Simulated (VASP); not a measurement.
# Au44C (a cell with a defect) in VASP: single point with PBE

Aim: the single point of Au44C (a cell with a defect) with PBE.

Everything below comes from runs of VASP 6.6.1. Logs are shortened: lines on timing, memory, paths and dates and some standing lists are left out, and cuts for length are marked.

## Step 1: The cell of the first run

The cell holds a defect, 45 atoms: a = 5.768 Å, b = 5.768 Å, c = 25.954 Å, α = 86.82°, β = 93.18°, γ = 120.00°.

## Step 2: Single point, PBE

Input file INCAR:

```
SYSTEM = Au44C
PREC = Accurate ; ENCUT = 520
EDIFF = 1E-6 ; ISMEAR = -1
SIGMA = 0.1 ; LREAL = Auto
LASPH = .True. ; NELM = 60
ALGO = Normal ; ISIF = 2
LWAVE = .False. ; LCHARG = .False.
GGA = PE ; NBANDS = 272
KPAR = 4
```

Input file KPOINTS:

```
regular mesh
0
Gamma
  5 5 1
  0 0 0
```

Input file POSCAR:

```
Au44C
1.0
    5.7675164608      0.0000000000      0.0000000000
   -2.8837582304      4.9948157717      0.0000000000
   -1.4418791152      0.8324692953     25.9003660885
Au C
44 1
Direct
    0.0075757576      0.9924242424      0.0454545455
    0.0075757576      0.4924242424      0.0454545455
    0.5075757576      0.9924242424      0.0454545455
    0.5075757576      0.4924242424      0.0454545455
    0.1893939394      0.3106060606      0.1363636364
    0.1893939394      0.8106060606      0.1363636364
    0.6893939394      0.3106060606      0.1363636364
    0.6893939394      0.8106060606      0.1363636364
    0.3712121212      0.1287878788      0.2272727273
    0.3712121212      0.6287878788      0.2272727273
    0.8712121212      0.1287878788      0.2272727273
    0.8712121212      0.6287878788      0.2272727273
    0.0528588348      0.9474803493      0.3163548856
    0.0528623510      0.4471376490      0.3163069289
    0.5527736646      0.9472263354      0.3164694374
    0.5525196507      0.4471411652      0.3163548856
    0.2341628440      0.2658371560      0.4055706548
    0.2323545625      0.7645768182      0.4055940776
    0.7354231818      0.2676454375      0.4055940776
    0.7353396148      0.7646603852      0.4056338757
    0.4207684124      0.0792315876      0.4951558289
    0.4212126102      0.5941184798      0.4952635492
    0.9058815202      0.0787873898      0.4952635492
    0.9167898973      0.5832101027      0.4987335425
    0.0936629333      0.8910606018      0.5938373088
    0.0941248980      0.4058751020      0.5939316861
    0.5980734695      0.9019265305      0.5903771840
    0.6089393982      0.4063370667      0.5938373088
    0.2806875998      0.2193124002      0.6835250038
    0.2824076821      0.7204914551      0.6834755120
    0.7795085449      0.2175923179      0.6834755120
    0.7795643648      0.7204356352      0.6834505437
    0.4621212121      0.0378787879      0.7727272727
    0.4621212121      0.5378787879      0.7727272727
    0.9621212121      0.0378787879      0.7727272727
    0.9621212121      0.5378787879      0.7727272727
    0.1439393939      0.8560606061      0.8636363636
    0.1439393939      0.3560606061      0.8636363636
    0.6439393939      0.8560606061      0.8636363636
    0.6439393939      0.3560606061      0.8636363636
    0.3257575758      0.1742424242      0.9545454545
    0.3257575758      0.6742424242      0.9545454545
    0.8257575758      0.1742424242      0.9545454545
    0.8257575758      0.6742424242      0.9545454545
    0.2574465316      0.2425534684      0.5445327332
```

Potentials or basis: VASP PAW PBE potentials, release 64 (Au, C).

Run with:

```
> cat potpaw_PBE.64/Au/POTCAR potpaw_PBE.64/C/POTCAR > POTCAR
> mpirun -np 4 vasp_std > vasp.out
```

OUTCAR:

```text
SYSTEM = Au44C
   PREC = Accurate
   ENCUT = 520
   EDIFF = 1E-6
   ISMEAR = -1
   LREAL = Auto
   LASPH = .True.
   NELM = 60
   ISIF = 2
   GGA = PE

 ion  position               nearest neighbor table
   1  0.008  0.992  0.045-   6 2.88   5 2.88   8 2.88   4 2.88   2 2.88   2 2.88   4 2.88   3 2.88
                             3 2.88  43 2.88  44 2.88  41 2.88
   2  0.008  0.492  0.045-   5 2.88   6 2.88   7 2.88   3 2.88   1 2.88   1 2.88   3 2.88   4 2.88
                             4 2.88  44 2.88  43 2.88  42 2.88
   3  0.508  0.992  0.045-   8 2.88   7 2.88   6 2.88   4 2.88   2 2.88   4 2.88   2 2.88   1 2.88
                             1 2.88  41 2.88  42 2.88  43 2.88
   4  0.508  0.492  0.045-   7 2.88   8 2.88   5 2.88   3 2.88   1 2.88   3 2.88   1 2.88   2 2.88
                             2 2.88  42 2.88  41 2.88  44 2.88
   5  0.189  0.311  0.136-   2 2.88   9 2.88  10 2.88   1 2.88  11 2.88   4 2.88   8 2.88   6 2.88
                             6 2.88   8 2.88   7 2.88   7 2.88
   6  0.189  0.811  0.136-   1 2.88  10 2.88   9 2.88   2 2.88  12 2.88   3 2.88   7 2.88   5 2.88
                             5 2.88   7 2.88   8 2.88   8 2.88
   7  0.689  0.311  0.136-   4 2.88  11 2.88  12 2.88   3 2.88   9 2.88   2 2.88   8 2.88   6 2.88
                             8 2.88   6 2.88   5 2.88   5 2.88
   8  0.689  0.811  0.136-   3 2.88  12 2.88  11 2.88   4 2.88  10 2.88   1 2.88   7 2.88   5 2.88
                             7 2.88   5 2.88   6 2.88   6 2.88
   9  0.371  0.129  0.227-  16 2.84  13 2.84  15 2.85   5 2.88   6 2.88   7 2.88  12 2.88  10 2.88
[... 56 lines left out ...]
                            40 2.88  39 2.88  39 2.88  42 2.88
  38  0.144  0.356  0.864-  42 2.88  43 2.88  36 2.88  35 2.88  34 2.88  37 2.88  39 2.88  37 2.88
                            39 2.88  40 2.88  40 2.88  41 2.88
  39  0.644  0.856  0.864-  43 2.88  42 2.88  33 2.88  34 2.88  35 2.88  38 2.88  40 2.88  40 2.88
                            38 2.88  37 2.88  37 2.88  44 2.88
  40  0.644  0.356  0.864-  44 2.88  41 2.88  34 2.88  33 2.88  36 2.88  37 2.88  39 2.88  39 2.88
                            37 2.88  38 2.88  38 2.88  43 2.88
  41  0.326  0.174  0.955-  37 2.88  40 2.88  42 2.88  44 2.88  42 2.88  44 2.88  43 2.88  43 2.88
                            38 2.88   3 2.88   4 2.88   1 2.88
  42  0.326  0.674  0.955-  38 2.88  39 2.88  41 2.88  43 2.88  41 2.88  43 2.88  44 2.88  44 2.88
                            37 2.88   4 2.88   3 2.88   2 2.88
  43  0.826  0.174  0.955-  39 2.88  38 2.88  42 2.88  44 2.88  44 2.88  42 2.88  41 2.88  41 2.88
                            40 2.88   1 2.88   2 2.88   3 2.88
  44  0.826  0.674  0.955-  40 2.88  37 2.88  41 2.88  43 2.88  43 2.88  41 2.88  42 2.88  42 2.88
                            39 2.88   2 2.88   1 2.88   4 2.88
  45  0.257  0.243  0.545-  22 2.14  23 2.14  25 2.14  28 2.14  21 2.14  26 2.14

  LATTYP: Found a base centered monoclinic cell.
 ALAT       =     9.9896315435
 B/A-ratio  =     0.5773502692
 C/A-ratio  =     2.5980762113
 COS(beta)  =    -0.0641500299

  Lattice vectors:

 A1 = (   2.8837582304,  -4.9948157717,   0.0000000000)
 A2 = (   5.7675164608,   0.0000000000,   0.0000000000)
 A3 = (  -1.4418791152,   0.8324692953,  25.9003660885)

Analysis of symmetry for initial positions (statically):
=====================================================================
 Subroutine PRICEL returns:
 Original cell was already a primitive cell.

 Routine SETGRP: Setting up the symmetry group for a
 base centered monoclinic supercell.

 Subroutine GETGRP returns: Found  2 space group operations
 (whereof  1 operations were pure point group operations)
 out of a pool of  4 trial point group operations.

The static configuration has the point symmetry C_1 .
 The point group associated with its full space group is C_1h.

Analysis of symmetry for dynamics (positions and initial velocities):
=====================================================================
 Subroutine PRICEL returns:
 Original cell was already a primitive cell.

 Routine SETGRP: Setting up the symmetry group for a
 base centered monoclinic supercell.

 Subroutine GETGRP returns: Found  2 space group operations
 (whereof  1 operations were pure point group operations)
 out of a pool of  4 trial point group operations.

The dynamic configuration has the point symmetry C_1 .
 The point group associated with its full space group is C_1h.

 Subroutine INISYM returns: Found  2 space group operations
 (whereof  1 operations are pure point group operations),
 and found     1 'primitive' translations

----------------------------------------------------------------------------------------

                                     Primitive cell

  volume of cell :     746.1295

  direct lattice vectors                    reciprocal lattice vectors
     5.767516461  0.000000000  0.000000000     0.173384854  0.100103792  0.006434915
    -2.883758230  4.994815772  0.000000000     0.000000000  0.200207584 -0.006434915
    -1.441879115  0.832469295 25.900366089     0.000000000  0.000000000  0.038609493

[... 117 lines left out ...]
     0.000000000  0.000000000  0.000000000

 Subroutine IBZKPT returns following result:
 ===========================================

 Found      9 irreducible k-points:

 Following reciprocal coordinates:
            Coordinates               Weight
  0.000000  0.000000  0.000000      1.000000
  0.200000  0.000000 -0.000000      4.000000
  0.400000 -0.000000 -0.000000      4.000000
  0.200000  0.200000 -0.000000      2.000000
  0.400000  0.200000  0.000000      4.000000
 -0.400000  0.200000  0.000000      4.000000
 -0.200000  0.200000 -0.000000      2.000000
  0.400000  0.400000 -0.000000      2.000000
 -0.400000  0.400000  0.000000      2.000000
   k-points           NKPTS =      9   k-points in BZ     NKDIM =      9   number of bands    NBANDS=    272
   number of dos      NEDOS =    301   number of ions     NIONS =     45
   total plane-waves  NPLWV = 451584
   dimension x,y,z NGX =    48 NGY =   48 NGZ =  196
   dimension x,y,z NGXF=    96 NGYF=   96 NGZF=  392
   ions per type =              44   1
   NGX,Y,Z   is equivalent  to a cutoff of  13.84, 13.84, 12.55 a.u.
   NGXF,Y,Z  is equivalent  to a cutoff of  27.67, 27.67, 25.11 a.u.
 SYSTEM =  Au44C
   PREC   = accura    normal or accurate (medium, high low for compatibility)
   ISTART =      0    job   : 0-new  1-cont  2-samecut
   ICHARG =      2    charge: 1-file 2-atom 10-const
   ISPIN  =      1    spin polarized calculation?
   LNONCOLLINEAR =      F non collinear calculations
   LSORBIT =      F    spin-orbit coupling
   LASPH  =      T    aspherical Exc in radial PAW
   ENCUT  =  520.0 eV  38.22 Ry    6.18 a.u.  10.72 10.72 48.26*2*pi/ulx,y,z
   NELM   =     60;   NELMIN=  2; NELMDL= -5     # of ELM steps
   EDIFF  = 0.1E-05   stopping-criterion for ELM
   LREAL  =      T    real-space projection
   EDIFFG = 0.1E-04   stopping-criterion for IOM
   NSW    =      0    number of steps for IOM
   IBRION =     -1    ionic relax: 0-MD 1-quasi-New 2-CG
   NFREE  =      0    steps in history (QN), initial steepest desc. (CG)
   ISIF   =      2    stress and relaxation
   ISYM   =      2    0-nonsym 1-usesym 2-fastsym
   POTIM  = 0.5000    time-step for ionic-motion
   TEBEG  =    0.0;   TEEND  =   0.0 temperature during run
   PSTRESS=    0.0 pullay stress
   NELECT =     488.0000    total number of electrons
   NUPDOWN=      -1.0000    fix difference up-down
   EMIN   =  10.00;   EMAX   =-10.00  energy-range for DOS
   EFERMI =   0.00;   METHOD = LEGACY
   ISMEAR =    -1;   SIGMA  =   0.10  broadening in eV -4-tet -1-fermi 0-gaus
   EFERMI_NEDOS =   21; number of points for ismear=-14 and -15
   IALGO  =     38    algorithm
   IMIX   =      4    mixing-type and parameters
     AMIX     =   0.40;   BMIX     =  1.00
     AMIX_MAG =   1.60;   BMIX_MAG =  1.00
  volume/ion in A,a.u.               =      16.58       111.89
  Fermi-wavevector in a.u.,A,eV,Ry     =   1.421052  2.685399 27.475460  2.019389
  Thomas-Fermi vector in A             =   2.541903
   LORBIT       =      0    0 simple, 1 ext, 2 COOP (PROOUT), +10 PAW based schemes
   GGA     = PE    functional components
   LHFCALC =     F    Hartree Fock is set to
   AEXX    =    0.0000 exact exchange contribution
   IVDW    =     0    specifies the selected vdW correction
   LEPSILON=     F    determine dielectric tensor
   LRPA    =     F    only Hartree local field effects (RPA)
 non-spin polarized calculation
  energy-cutoff  :      520.00
  volume of cell :      746.13
 maximum number of plane-waves:     20145
 NGX is ok and might be reduce to    48
   NGX = 21   NGY = 21   NGZ = 97

 number of electron     488.0000028 magnetization

 Free energy of the ion-electron system (eV)
  ---------------------------------------------------
  ext. energy  EPLUGINS =         0.00000000
  ---------------------------------------------------
  free energy    TOTEN  =      -144.83480393 eV

  energy without entropy =     -144.27591505  energy(sigma->0) =     -144.55535949

 E-fermi :   9.7362     XC(G=0): -12.7979

 val. band max:        9.7085890918   @ k =   0.2000   0.0000  -0.0000
 cond. band min:       9.7421871899   @ k =   0.2000   0.2000  -0.0000
 fundamental gap:      0.0335980981
 Fermi energy:         9.7362116520

 k-point     1 :       0.0000    0.0000    0.0000
  band No.  band energies     occupation
      1      -3.9328      2.00000
      2      -0.1495      2.00000
      3      -0.0393      2.00000
      4       0.3119      2.00000
      5       0.5393      2.00000
      6       1.0978      2.00000
[... 2320 lines left out ...]
    255      11.2643      0.00000
    256      11.6997      0.00000
 [bands above 256 left out]

------------------------ aborting loop because EDIFF is reached ----------------------------------------

  FORCE on cell =-STRESS in cart. coord.  units (eV):
  Direction    XX          YY          ZZ          XY          YZ          ZX
  --------------------------------------------------------------------------------------
  -------------------------------------------------------------------------------------
  Total       56.2577392     56.6494943     54.3632886      0.3392699     -0.0053920      0.0093394
  in kB      120.8032555    121.6444784    116.7352675      0.7285204     -0.0115784      0.0200546
  external PRESSURE =     119.7276671 kB  Pullay stress =       0.0000000 kB

 VOLUME and BASIS-vectors are now :
 -----------------------------------------------------------------------------
  energy-cutoff  :      520.00
  volume of cell :      746.13
      direct lattice vectors                 reciprocal lattice vectors
     5.767516461  0.000000000  0.000000000     0.173384854  0.100103792  0.006434915
    -2.883758230  4.994815772  0.000000000     0.000000000  0.200207584 -0.006434915
    -1.441879115  0.832469295 25.900366089     0.000000000  0.000000000  0.038609493

 POSITION                                       TOTAL-FORCE (eV/Angst)
 -----------------------------------------------------------------------------------
     -2.88376      4.99482      1.17729         0.005426      0.010526     -0.000768
     -1.44188      2.49741      1.17729         0.008238     -0.004756     -0.010595
      0.00000      4.99482      1.17729        -0.008736      0.005044      0.010237
      1.44188      2.49741      1.17729        -0.006402     -0.009962     -0.000768
     -0.00000      1.66494      3.53187         0.004077     -0.002354      0.009498
     -1.44188      4.16235      3.53187        -0.007028      0.004116      0.004757
[... 37 lines left out ...]
      1.44188      4.16235     24.72308        -0.008874      0.005123      0.001102
      0.00021      1.66482     14.10360         0.004304     -0.002485     -0.003336
 -----------------------------------------------------------------------------------
    total drift:                                0.003493     -0.002017      0.004663

  FREE ENERGIE OF THE ION-ELECTRON SYSTEM (eV)
  ---------------------------------------------------
  free  energy   TOTEN  =      -144.8348039272 eV

  energy  without entropy=     -144.2759150451  energy(sigma->0) =     -144.55535949
```

It took 36 min on 4 MPI ranks of Intel Xeon Platinum 8259CL at 2.50GHz (Skylake/Cascade Lake), shared host; peak memory 1.7 GiB.

Results:

| Property | Result |
| --- | --- |
| Free energy | -144.8348 eV |
| Pressure | 12.0 GPa |
| Largest force | 0.249 eV/Å |
| Band gap on the k mesh | zero (bands 244 and 245 overlap by 0.49 eV) |

Forces on the atoms (eV/Å):
```
Au   0.005  0.011 -0.001
Au   0.008 -0.005 -0.011
Au  -0.009  0.005  0.010
Au  -0.006 -0.010 -0.001
Au   0.004 -0.002  0.009
Au  -0.007  0.004  0.005
Au  -0.007  0.004  0.005
Au   0.008 -0.005  0.004
Au   0.008 -0.004 -0.237
Au  -0.004 -0.002 -0.244
Au  -0.001  0.004 -0.244
Au   0.003 -0.001 -0.228
Au   0.000 -0.003 -0.001
Au  -0.003  0.002  0.000
Au  -0.001  0.000 -0.006
Au   0.003  0.002 -0.001
Au  -0.001  0.001  0.004
Au   0.001  0.002  0.002
Au  -0.001 -0.002  0.002
Au  -0.002  0.001  0.003
Au   0.025 -0.014 -0.009
Au   0.000  0.027 -0.010
Au  -0.023 -0.014 -0.010
Au  -0.001  0.001 -0.001
Au   0.002 -0.028  0.008
Au  -0.026  0.015  0.006
Au   0.001 -0.001  0.003
Au   0.025  0.013  0.008
Au   0.000  0.000 -0.003
Au  -0.002 -0.001  0.000
Au   0.000  0.002  0.000
Au   0.002 -0.001 -0.001
Au  -0.015  0.009  0.248
Au  -0.002 -0.013  0.240
Au   0.011  0.008  0.240
Au  -0.002  0.001  0.222
Au   0.008  0.007  0.003
Au  -0.001  0.000  0.000
Au  -0.002  0.001 -0.011
Au  -0.002 -0.011  0.003
Au  -0.005  0.003 -0.006
Au   0.007 -0.004 -0.001
Au   0.007 -0.004 -0.001
Au  -0.009  0.005  0.001
C    0.004 -0.002 -0.003
```

Caveat: spin-orbit coupling is left out, which moves the levels of the heavy elements.
